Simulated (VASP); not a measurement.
VASP ran on this input.

**POSCAR**
```
Mo
1
   -1.5750000000     1.5750000000     1.5750000000
    1.5750000000    -1.5750000000     1.5750000000
    1.5750000000     1.5750000000    -1.5750000000
Mo
1
Direct
  0.0000000000   0.0000000000   0.0000000000
```

### INCAR
```
SYSTEM = Mo
PREC = Accurate
ENCUT = 400
EDIFF = 1E-6
NELM = 100
ALGO = Normal
LREAL = .FALSE.
LASPH = .TRUE.
ISMEAR = 1
SIGMA = 0.1
GGA = PE
LMAXMIX = 4
LWAVE = .FALSE.
LCHARG = .FALSE.
ISIF = 2
LSORBIT = .TRUE.
MAGMOM = 0 0 0
GGA_COMPAT = .FALSE.
```

KPOINTS:
```
Automatic mesh
0
Gamma
12 12 12
0 0 0
```

POTCAR, in this order: Mo_sv (PBE.64 set). Program: vasp_std.

The resulting files:

### standard output
```
 POSCAR found type information on POSCAR Mo
 POSCAR found :  1 types and       1 ions
 Reading from existing POTCAR

 -----------------------------------------------------------------------------
|                                                                             |
|     EEEEEEE  RRRRRR   RRRRRR   OOOOOOO  RRRRRR      ###     ###     ###     |
|     E        R     R  R     R  O     O  R     R     ###     ###     ###     |
|     E        R     R  R     R  O     O  R     R     ###     ###     ###     |
|     EEEEE    RRRRRR   RRRRRR   O     O  RRRRRR       #       #       #      |
|     E        R   R    R   R    O     O  R   R                               |
|     E        R    R   R    R   O     O  R    R      ###     ###     ###     |
|     EEEEEEE  R     R  R     R  OOOOOOO  R     R     ###     ###     ###     |
|                                                                             |
|     ERROR: Noncollinear calculations require that VASP is compiled          |
|     without the flag -DNGXhalf and-DNGZhalf.                                |
|     You probably tried to run a noncollinear calculation                    |
|     (LNONCOLLINEAR=T) with the executable vasp_std. Use vasp_ncl            |
|     instead!                                                                |
|                                                                             |
|       ---->  I REFUSE TO CONTINUE WITH THIS SICK JOB ... BYE!!! <----       |
|                                                                             |
 -----------------------------------------------------------------------------
```

Task: From input and log, find the fault in this run and mend it.

Result: The cause: LSORBIT needs the non-collinear program vasp_ncl. VASP stops with an error: ERROR: Noncollinear calculations require that VASP is compiled without the flag -DNGXhalf and-DNGZhalf. You probably tried to run a noncollinear calculation (LNONCOLLINEAR=T) with the executable vasp_std. Use vasp_ncl instead! ----> I REFUSE TO CONTINUE WITH THIS SICK JOB ... BYE!!! <---- To mend it, run vasp_ncl.

The mended run (PBE GGA with spin-orbit coupling, plane waves, VASP's PBE PAW potentials (set 64)) converges, and its OSZICAR ends with
```
   1 F= -.11049579E+02 E0= -.11049474E+02  d E =-.317405E-03  mag=    -0.0000    -0.0000     0.0000
```

The compound is Mo in the bcc structure. The cell was not relaxed at this level.
